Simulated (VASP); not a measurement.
VASP runs on Ni3Al (L1_2) share one base input (PBE GGA, plane waves, VASP's PBE PAW potentials (set 64)) and change the settings named in each case.

### POSCAR
```
Ni3Al
1
    3.6414000000     0.0000000000     0.0000000000
    0.0000000000     3.6414000000     0.0000000000
    0.0000000000     0.0000000000     3.6414000000
Al Ni
1 3
Direct
  0.0000000000   0.0000000000   0.0000000000
  0.0000000000   0.5000000000   0.5000000000
  0.5000000000   0.0000000000   0.5000000000
  0.5000000000   0.5000000000   0.0000000000
```

**INCAR**
```
! general
SYSTEM   =  Ni3Al
PREC     =  Accurate
ENCUT    =  400   ! plane-wave cut-off (eV)
LREAL    =  .FALSE.
LASPH    =  .TRUE.   ! aspherical one-centre terms

! electronic loop
EDIFF    =  1E-6
NELM     =  100
ALGO     =  Normal   ! blocked Davidson
LMAXMIX  =  4   ! l cut-off of mixed one-centre charges

! smearing
ISMEAR   =  1   ! Methfessel-Paxton
SIGMA    =  0.1   ! width (eV)

! functional
GGA      =  PE   ! PBE

! spin
ISPIN    =  2   ! spin-polarised
MAGMOM   =  0.0 0.5 0.5 0.5

! ions
ISIF     =  2

! output
LWAVE    =  .FALSE.
LCHARG   =  .FALSE.
LORBIT   =  10
```

File KPOINTS:
```
Automatic mesh
0
Gamma
8 8 8
0 0 0
```

POTCAR, in this order: Al Ni (PBE.64 set). Program: vasp_std.

```
change                             E(σ→0) (eV/atom)  pressure (GPa)  moment (μB)  −TS (eV)
---------------------------------  ----------------  --------------  -----------  --------
base run                                    -5.4512          -10.03         0.78   -0.0008
ISPIN = 1, the spin start removed           -5.4448          -10.27            -   -0.0032
MAGMOM = 0 0 0 0                            -5.4448          -10.06         0.00   -0.0032
MAGMOM = 0.0 0.1 0.1 0.1                    -5.4448          -10.32         0.00   -0.0032
MAGMOM = 0.0 2.5 2.5 2.5                    -5.4512           -9.94         0.78   -0.0008
MAGMOM = 0.0 0.5 -0.5 0.5                   -5.4512           -9.98         0.78   -0.0008
NUPDOWN = 0                                 -5.4448          -10.28         0.00   -0.0032
NUPDOWN = 1                                 -5.4472           -9.91         1.00   -0.0009
NUPDOWN = 2                                 -5.3669           -7.73         2.00   -0.0012
```

Left out are runs that ran out of time, are held back, or changed the cell or the kind of run, fixed moments of cells without a moment, rows past the twelfth, gaps on odd meshes, pressures of charged cells and columns that move by less than the noise.

The compound is Ni3Al in the L1_2 structure. The cell was not relaxed at this level. Pressures of runs that end in the same non-magnetic state scatter between -10.06 and -10.32 GPa, so pressure differences of that size are not resolved here. That holds for the shift between the non-magnetic state and the one with 0.78 μB too, which may be real but is no larger than the scatter.
